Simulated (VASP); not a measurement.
# ScAl3 under strain, part 2 of 4

Aim: follow the pressure of ScAl3 through compression, expansion and shear. All runs use r2SCAN. Left out of this account: 1 further run (fields: a reference on another mesh). The start is a computed cell from the Materials Project.

VASP 6.6.1; r2SCAN; plane waves and PAW (Sc_sv, Al).

Still holding for the runs below: The k-mesh is coarse for a metal.

So far, pressure (GPa): step 2 (bands, cell as listed) -0.205.

### Step 3. Bands, volume times 1.04

The cell is expanded evenly, with fractional positions held.

Input file INCAR:

```
SYSTEM = ScAl3
PREC = Accurate
ENCUT = 400
EDIFF = 1E-06
NELM = 100
ISMEAR = -1
SIGMA = 0.05
LREAL = .FALSE.
ALGO = Normal
METAGGA = R2SCAN
LASPH = .TRUE.
NBANDS = 24
LORBIT = 11
LWAVE = .FALSE.
LCHARG = .FALSE.
KPAR = 4
```

Input file POSCAR:

```
ScAl3
1.0
    4.1415996674      0.0000000000      0.0000000000
    0.0000000000      4.1415996674      0.0000000000
    0.0000000000      0.0000000000      4.1415996674
Sc Al
1 3
Direct
    0.0000000000      0.0000000000      0.0000000000
    0.5000000000      0.0000000000      0.5000000000
    0.0000000000      0.5000000000      0.5000000000
    0.5000000000      0.5000000000      0.0000000000
```

Input file KPOINTS:

```
Automatic mesh
0
Gamma
7 7 7
0 0 0
```

Input file KPOINTS_OPT:

```
Line mode
16
Line-mode
Reciprocal
  0.00000000   0.00000000   0.00000000 GAMMA
  0.00000000   0.50000000   0.00000000 X

  0.00000000   0.50000000   0.00000000 X
  0.50000000   0.50000000   0.00000000 M

  0.50000000   0.50000000   0.00000000 M
  0.00000000   0.00000000   0.00000000 GAMMA

  0.00000000   0.00000000   0.00000000 GAMMA
  0.50000000   0.50000000   0.50000000 R

  0.50000000   0.50000000   0.50000000 R
  0.00000000   0.50000000   0.00000000 X

  0.50000000   0.50000000   0.00000000 M
  0.50000000   0.50000000   0.50000000 R
```

Potentials, in the order of the species: Sc_sv and Al (PBE family, release 64).

Command:

```bash
> mpirun -np 4 vasp_std
```

Output:

```text
[banner, memory and clock lines left out]
running    4 mpi-ranks, on    1 nodes
 distrk:  each k-point on    1 cores,    4 groups
 distr:  one band on    1 cores,    1 groups

 POSCAR found type information on POSCAR ScAl
 POSCAR found :  2 types and       4 ions
 [... a notice as in an earlier step ...]

 LDA part: xc-table for (None), standard interpolation
 POSCAR, INCAR and KPOINTS ok, starting setup
 FFT: planning ... GRIDC
 FFT: planning ... GRID_SOFT
 FFT: planning ... GRID
 WAVECAR not read
 entering main loop
       N       E                     dE             d eps       ncg     rms          rms(c)
DAV:   1     0.801704047247E+02    0.80170E+02   -0.70967E+03   960   0.635E+02
DAV:   2    -0.338782113897E+02   -0.11405E+03   -0.10958E+03   992   0.210E+02
DAV:   3    -0.371671663206E+02   -0.32890E+01   -0.32496E+01  1304   0.390E+01
DAV:   4    -0.372521406026E+02   -0.84974E-01   -0.84926E-01  1288   0.573E+00
DAV:   5    -0.372571191383E+02   -0.49785E-02   -0.49783E-02  1400   0.138E+00    0.113E+01
DAV:   6    -0.334711349557E+02    0.37860E+01   -0.31478E+00  1296   0.202E+01    0.429E+00
DAV:   7    -0.334784687593E+02   -0.73338E-02   -0.11200E-01  1408   0.217E+00    0.197E+00
DAV:   8    -0.334825706274E+02   -0.41019E-02   -0.22648E-02  1376   0.121E+00    0.384E-01
DAV:   9    -0.334825373852E+02    0.33242E-04   -0.61554E-03  1400   0.670E-01    0.183E-01
DAV:  10    -0.334825159984E+02    0.21387E-04   -0.77934E-04  1424   0.240E-01    0.133E-01
DAV:  11    -0.334825148627E+02    0.11358E-05   -0.69800E-05  1192   0.462E-02    0.391E-02
DAV:  12    -0.334825224749E+02   -0.76122E-05   -0.18780E-05  1136   0.217E-02    0.214E-02
DAV:  13    -0.334825198407E+02    0.26342E-05   -0.31855E-06  1200   0.887E-03    0.898E-03
DAV:  14    -0.334825187475E+02    0.10932E-05   -0.27129E-06  1096   0.628E-03    0.328E-03
DAV:  15    -0.334825192155E+02   -0.46798E-06   -0.14041E-07   664   0.183E-03
   1 F= -.33482519E+02 E0= -.33476619E+02  d E =-.118008E-01
 Start KPOINTS_OPT (optional k-point list driver)
k-point batch [1-20\96]
       N       E                     dE             ncg
DAV:   1    -0.112258087870E+04   -0.57217E+04      968
DAV:   2    -0.350798463092E+04   -0.23854E+04      960
DAV:   3    -0.358377839529E+04   -0.75794E+02     1272
DAV:   4    -0.358578526507E+04   -0.20069E+01     1216
DAV:   5    -0.358590199685E+04   -0.11673E+00     1416
DAV:   6    -0.358590382067E+04   -0.18238E-02     1216
DAV:   7    -0.358590387791E+04   -0.57238E-04     1448
DAV:   8    -0.358590387846E+04   -0.54726E-06      872
[...]
k-point batch [81-96\96]
       N       E                     dE             ncg
DAV:   1     0.455236934294E+03   -0.11003E+05      784
DAV:   2    -0.135238318543E+04   -0.18076E+04      776
DAV:   3    -0.139958026632E+04   -0.47197E+02     1024
DAV:   4    -0.140095293862E+04   -0.13727E+01     1080
DAV:   5    -0.140102791704E+04   -0.74978E-01     1040
DAV:   6    -0.140102918567E+04   -0.12686E-02     1104
DAV:   7    -0.140102922056E+04   -0.34900E-04     1080
DAV:   8    -0.140102922092E+04   -0.35068E-06      744
```

Elapsed: 29 s, on 4 MPI ranks of Intel Xeon 6975P-C (Granite Rapids), shared host; peak memory 0.69 GiB.

Parts of OUTCAR (step 3):

```text
  LATTYP: Found a simple cubic cell.
 ALAT       =     4.1415996674

The static configuration has the point symmetry O_h .

 Found     20 irreducible k-points:

   ENCUT  =  400.0 eV  29.40 Ry    5.42 a.u.   6.75  6.75  6.75*2*pi/ulx,y,z

   NELECT =      20.0000    total number of electrons

 E-fermi :   6.8719

 k-point     1 :       0.0000    0.0000    0.0000
  band No.  band energies     occupation
    ...
      6       4.2899      2.00000
      7       4.2899      2.00000
      8       4.9739      2.00000
      9       4.9739      2.00000
     10       4.9739      2.00000
     11       8.3073      0.00000
     12       8.3450      0.00000
     13       8.3450      0.00000
     14       8.3450      0.00000
     15      11.9150      0.00000
    ...

 k-point     2 :       0.1429    0.0000    0.0000
  band No.  band energies     occupation
    ...
      6       2.8951      2.00000
      7       4.4403      2.00000
      8       5.0117      2.00000
      9       5.0117      2.00000
     10       5.9179      2.00000
     11       8.2163      0.00000
     12       8.2163      0.00000
     13       8.4044      0.00000
     14       9.0296      0.00000
     15      10.6394      0.00000
    ...

  Total       -1.5989223     -1.5989223     -1.5989223      0.0000000     -0.0000000      0.0000000
  in kB      -36.0606526    -36.0606526    -36.0606526      0.0000000     -0.0000000      0.0000000
  external PRESSURE =     -36.0606526 kB  Pullay stress =       0.0000000 kB

  energy-cutoff  :      400.00
  volume of cell :       71.04
      direct lattice vectors                 reciprocal lattice vectors
     4.141599667  0.000000000  0.000000000     0.241452598  0.000000000  0.000000000
     0.000000000  4.141599667  0.000000000     0.000000000  0.241452598  0.000000000
     0.000000000  0.000000000  4.141599667     0.000000000  0.000000000  0.241452598

 POSITION                                       TOTAL-FORCE (eV/Angst)
 -----------------------------------------------------------------------------------
      0.00000      0.00000      0.00000         0.000000      0.000000      0.000000
      2.07080      0.00000      2.07080         0.000000      0.000000      0.000000
      0.00000      2.07080      2.07080         0.000000      0.000000      0.000000
      2.07080      2.07080      0.00000         0.000000      0.000000      0.000000
 -----------------------------------------------------------------------------------
    total drift:                               -0.000000     -0.000000     -0.000000

  FREE ENERGIE OF THE ION-ELECTRON SYSTEM (eV)
  ---------------------------------------------------
  free  energy   TOTEN  =       -33.4825192155 eV

  energy  without entropy=      -33.4707184223  energy(sigma->0) =      -33.47661882

 total charge
# of ion       s       p       d       tot
------------------------------------------
    1        2.171   6.134   1.221   9.526
    2        0.412   0.384   0.000   0.795
    3        0.412   0.384   0.000   0.795
    4        0.412   0.384   0.000   0.795
--------------------------------------------------
tot          3.406   7.284   1.221  11.911

[... 4 parts as in an earlier step ...]

[... 6 further parts left out ...]
```

Numbers from this step:

| Item | Value |
| --- | --- |
| SCF cycles | 15 |
| free energy (TOTEN) | -33.48 eV |
| energy at zero smearing | -33.48 eV |
| Fermi energy | 6.872 eV |
| pressure | -3.606 GPa |

The electronic bands at the labelled points (eV, zero at the Fermi level; # counts the bands kept):

```csv
point,#3,#4,#5,#6,#7,#8,#9,#10
Γ,-2.58,-1.90,-1.90,-1.90,1.44,1.47,1.47,1.47
0.53 of the way,-2.08,-1.79,-1.79,-0.10,1.15,1.15,1.65,2.47
X,-1.70,-1.70,-1.41,1.01,1.01,1.05,1.45,1.82
0.53 of the way,-4.07,-2.85,-1.20,-0.05,1.22,1.48,2.56,2.69
M,-5.83,-4.51,-0.45,-0.45,1.29,1.56,2.31,2.75
0.47 of the way,-4.82,-1.67,-1.48,0.21,0.22,1.45,2.85,2.85
Γ,-2.58,-1.90,-1.90,-1.90,1.44,1.47,1.47,1.47
0.53 of the way,-4.60,-3.90,-1.42,-1.42,0.72,2.31,2.31,2.34
R,-4.85,-4.57,-3.14,-3.14,-3.14,1.06,2.87,2.87
0.53 of the way,-3.67,-2.88,-2.49,-1.71,0.42,2.43,2.57,2.84
X,-1.70,-1.70,-1.41,1.01,1.01,1.05,1.45,1.82
jump to M,-5.83,-4.51,-0.45,-0.45,1.29,1.56,2.31,2.75
0.47 of the way,-5.51,-4.01,-1.83,-1.72,-1.72,2.20,2.80,3.60
R,-4.85,-4.57,-3.14,-3.14,-3.14,1.06,2.87,2.87
```

Of the projections kept (Sc, Al), the largest for each band there; the rest of the weight can lie on other orbitals:

```
point       #3       #4       #5       #6       #7       #8       #9      #10
    Γ  Sc 0.54  Al 0.82  Al 0.82  Al 0.82  Sc 0.92  Sc 1.00  Sc 1.00  Sc 1.00
    X  Sc 0.57  Sc 0.57  Sc 0.80  Al 0.69  Al 0.69  Al 1.00  Al 0.62  Sc 1.00
    M  Al 0.84  Sc 0.53  Sc 0.77  Sc 0.77  Al 1.00  Sc 0.74  Sc 1.00  Sc 0.98
    Γ  Sc 0.54  Al 0.82  Al 0.82  Al 0.82  Sc 0.92  Sc 1.00  Sc 1.00  Sc 1.00
    R  Al 0.73  Al 1.00  Al 0.68  Al 0.68  Al 0.68  Sc 1.00  Sc 1.00  Sc 1.00
    X  Sc 0.57  Sc 0.57  Sc 0.80  Al 0.69  Al 0.69  Al 1.00  Al 0.62  Sc 1.00
```

 The pressure is -3.61 GPa.

Between step 2 and this run (cell volume +4.0 %) the value for the pressure moves from -0.205 GPa to -3.61 GPa.

### Step 4. Bands, volume times 1.08

The cell is expanded evenly, with fractional positions held.

INCAR is that of step 3.

Input file POSCAR:

```
ScAl3
1.0
    4.1940305456      0.0000000000      0.0000000000
    0.0000000000      4.1940305456      0.0000000000
    0.0000000000      0.0000000000      4.1940305456
Sc Al
1 3
Direct
    0.0000000000      0.0000000000      0.0000000000
    0.5000000000      0.0000000000      0.5000000000
    0.0000000000      0.5000000000      0.5000000000
    0.5000000000      0.5000000000      0.0000000000
```

KPOINTS is that of step 3.

KPOINTS_OPT is that of step 3.

Command:

```bash
> mpirun -np 4 vasp_std
```

Output:

```text
[... set-up lines as in an earlier step ...]
 entering main loop
       N       E                     dE             d eps       ncg     rms          rms(c)
DAV:   1     0.797255947426E+02    0.79726E+02   -0.71698E+03   968   0.634E+02
DAV:   2    -0.337540985761E+02   -0.11348E+03   -0.10943E+03   992   0.210E+02
DAV:   3    -0.371357607021E+02   -0.33817E+01   -0.33257E+01  1320   0.387E+01
DAV:   4    -0.372279284992E+02   -0.92168E-01   -0.92055E-01  1288   0.593E+00
DAV:   5    -0.372331218394E+02   -0.51933E-02   -0.51931E-02  1320   0.143E+00    0.107E+01
DAV:   6    -0.333799483085E+02    0.38532E+01   -0.32267E+00  1296   0.203E+01    0.410E+00
DAV:   7    -0.333914886053E+02   -0.11540E-01   -0.11290E-01  1368   0.215E+00    0.190E+00
DAV:   8    -0.333973984765E+02   -0.59099E-02   -0.24279E-02  1344   0.123E+00    0.367E-01
DAV:   9    -0.333974754104E+02   -0.76934E-04   -0.71409E-03  1392   0.701E-01    0.192E-01
DAV:  10    -0.333974263620E+02    0.49048E-04   -0.95445E-04  1464   0.261E-01    0.140E-01
DAV:  11    -0.333974232989E+02    0.30632E-05   -0.82804E-05  1192   0.496E-02    0.415E-02
DAV:  12    -0.333974335419E+02   -0.10243E-04   -0.21289E-05  1144   0.244E-02    0.243E-02
DAV:  13    -0.333974299878E+02    0.35540E-05   -0.42759E-06  1184   0.108E-02    0.832E-03
DAV:  14    -0.333974293547E+02    0.63310E-06   -0.28792E-06  1040   0.651E-03
   1 F= -.33397429E+02 E0= -.33391434E+02  d E =-.119913E-01
 Start KPOINTS_OPT (optional k-point list driver)
k-point batch [1-20\96]
       N       E                     dE             ncg
DAV:   1    -0.132258788558E+04   -0.60854E+04      976
DAV:   2    -0.364835767075E+04   -0.23258E+04      984
DAV:   3    -0.371863150780E+04   -0.70274E+02     1296
DAV:   4    -0.372069708510E+04   -0.20656E+01     1120
DAV:   5    -0.372081975382E+04   -0.12267E+00     1512
DAV:   6    -0.372082135838E+04   -0.16046E-02     1168
DAV:   7    -0.372082141243E+04   -0.54050E-04     1496
DAV:   8    -0.372082141297E+04   -0.53399E-06      760
[...]
k-point batch [81-96\96]
       N       E                     dE             ncg
DAV:   1     0.453619946535E+03   -0.11068E+05      776
DAV:   2    -0.136099163821E+04   -0.18146E+04      776
DAV:   3    -0.140955388297E+04   -0.48562E+02     1040
DAV:   4    -0.141074560024E+04   -0.11917E+01      984
DAV:   5    -0.141081964754E+04   -0.74047E-01     1168
DAV:   6    -0.141082061058E+04   -0.96305E-03      992
DAV:   7    -0.141082064361E+04   -0.33023E-04     1192
DAV:   8    -0.141082064393E+04   -0.32705E-06      680
```

Run time: 29 s. Hardware: 4 MPI ranks; peak memory 0.69 GiB; 1.9 min of CPU time.

From OUTCAR (step 4):

```text
  LATTYP: Found a simple cubic cell.
 ALAT       =     4.1940305456

The static configuration has the point symmetry O_h .

 Found     20 irreducible k-points:

   ENCUT  =  400.0 eV  29.40 Ry    5.42 a.u.   6.84  6.84  6.84*2*pi/ulx,y,z

   NELECT =      20.0000    total number of electrons

 E-fermi :   6.5572

 k-point     1 :       0.0000    0.0000    0.0000
  band No.  band energies     occupation
    ...
      6       4.0058      2.00000
      7       4.0058      2.00000
      8       4.6720      2.00000
      9       4.6720      2.00000
     10       4.6720      2.00000
     11       7.9958      0.00000
     12       7.9958      0.00000
     13       7.9958      0.00000
     14       8.0016      0.00000
     15      11.2893      0.00000
    ...

 k-point     2 :       0.1429    0.0000    0.0000
  band No.  band energies     occupation
    ...
      6       2.6264      2.00000
      7       4.1564      2.00000
      8       4.7149      2.00000
      9       4.7149      2.00000
     10       5.6203      2.00000
     11       7.8657      0.00000
     12       7.8657      0.00000
     13       8.0513      0.00000
     14       8.6980      0.00000
     15      10.0915      0.00000
    ...

  Total       -2.9395032     -2.9395032     -2.9395032     -0.0000000      0.0000000     -0.0000000
  in kB      -63.8395411    -63.8395411    -63.8395411     -0.0000000      0.0000000     -0.0000000
  external PRESSURE =     -63.8395411 kB  Pullay stress =       0.0000000 kB

  energy-cutoff  :      400.00
  volume of cell :       73.77
      direct lattice vectors                 reciprocal lattice vectors
     4.194030546  0.000000000  0.000000000     0.238434124  0.000000000  0.000000000
     0.000000000  4.194030546  0.000000000     0.000000000  0.238434124  0.000000000
     0.000000000  0.000000000  4.194030546     0.000000000  0.000000000  0.238434124

 POSITION                                       TOTAL-FORCE (eV/Angst)
 -----------------------------------------------------------------------------------
      0.00000      0.00000      0.00000         0.000000      0.000000      0.000000
      2.09702      0.00000      2.09702         0.000000      0.000000      0.000000
      0.00000      2.09702      2.09702         0.000000      0.000000      0.000000
      2.09702      2.09702      0.00000         0.000000      0.000000      0.000000
 -----------------------------------------------------------------------------------
    total drift:                               -0.000000     -0.000000     -0.000000

  FREE ENERGIE OF THE ION-ELECTRON SYSTEM (eV)
  ---------------------------------------------------
  free  energy   TOTEN  =       -33.3974293547 eV

  energy  without entropy=      -33.3854380371  energy(sigma->0) =      -33.39143370

 total charge
# of ion       s       p       d       tot
------------------------------------------
    1        2.166   6.123   1.183   9.472
    2        0.411   0.370   0.000   0.781
    3        0.411   0.370   0.000   0.781
    4        0.411   0.370   0.000   0.781
--------------------------------------------------
tot          3.398   7.234   1.183  11.815

[... 4 parts as in an earlier step ...]

[... 6 further parts left out ...]
```

Numbers from this step:

| Item | Value |
| --- | --- |
| SCF cycles | 14 |
| free energy (TOTEN) | -33.40 eV |
| energy at zero smearing | -33.39 eV |
| Fermi energy | 6.557 eV |
| pressure | -6.384 GPa |

The electronic bands at the labelled points (eV, zero at the Fermi level; # counts the bands kept):

```csv
point,#3,#4,#5,#6,#7,#8,#9,#10
Γ,-2.55,-1.89,-1.89,-1.89,1.44,1.44,1.44,1.44
0.47 of the way,-2.16,-1.78,-1.78,-0.32,1.16,1.16,1.57,2.59
X,-1.65,-1.65,-1.35,0.82,0.95,0.95,1.45,1.76
0.53 of the way,-4.02,-2.80,-1.16,-0.05,1.16,1.42,2.46,2.62
M,-5.78,-4.42,-0.44,-0.44,1.27,1.51,2.22,2.64
0.53 of the way,-4.45,-1.57,-1.38,0.15,0.40,1.07,2.48,2.98
Γ,-2.55,-1.89,-1.89,-1.89,1.44,1.44,1.44,1.44
0.47 of the way,-4.42,-3.67,-0.99,-0.99,1.50,1.87,1.87,2.17
R,-4.80,-4.43,-3.11,-3.11,-3.11,0.96,2.75,2.75
0.53 of the way,-3.64,-2.82,-2.44,-1.70,0.41,2.32,2.47,2.73
X,-1.65,-1.65,-1.35,0.82,0.95,0.95,1.45,1.76
jump to M,-5.78,-4.42,-0.44,-0.44,1.27,1.51,2.22,2.64
0.47 of the way,-5.46,-3.94,-1.79,-1.69,-1.69,2.10,2.69,3.45
R,-4.80,-4.43,-3.11,-3.11,-3.11,0.96,2.75,2.75
```

Of the projections kept (Sc, Al), the largest for each band there; the rest of the weight can lie on other orbitals:

```csv
point,#3,#4,#5,#6,#7,#8,#9,#10
Γ,Sc 0.52,Al 0.82,Al 0.82,Al 0.82,Sc 1.00,Sc 1.00,Sc 1.00,Sc 0.92
X,Sc 0.57,Sc 0.57,Sc 0.80,Al 1.00,Al 0.69,Al 0.69,Al 0.63,Sc 1.00
M,Al 0.85,Sc 0.53,Sc 0.77,Sc 0.77,Al 1.00,Sc 0.73,Sc 1.00,Sc 0.98
Γ,Sc 0.52,Al 0.82,Al 0.82,Al 0.82,Sc 1.00,Sc 1.00,Sc 1.00,Sc 0.92
R,Al 0.74,Al 1.00,Al 0.68,Al 0.68,Al 0.68,Sc 1.00,Sc 1.00,Sc 1.00
X,Sc 0.57,Sc 0.57,Sc 0.80,Al 1.00,Al 0.69,Al 0.69,Al 0.63,Sc 1.00
```

 The pressure is -6.38 GPa.

Between step 2 and this run (cell volume +8.0 %) the value for the pressure moves from -0.205 GPa to -6.38 GPa.

[end of part 2 of 4]

[Lines on the potential files, build, host, timing and source positions are cut from VASP's logs without a mark.]

[Logs are printed without paths, hosts, clocks, repeated set-up lines and the standing remarks that a program may print on its own settings, such as how far it seeks lower states.]

[Hosts, paths, dates, database ids (printed as entryN), source tags and the programs' standing remarks are cut or masked in the printed files.]

[A measured line is paired with the nearest computed mode of its activity, which favours agreement.]

[In band tables of VASP the shares of atoms and orbitals are scaled to a sum of 1 inside the atoms' spheres.]
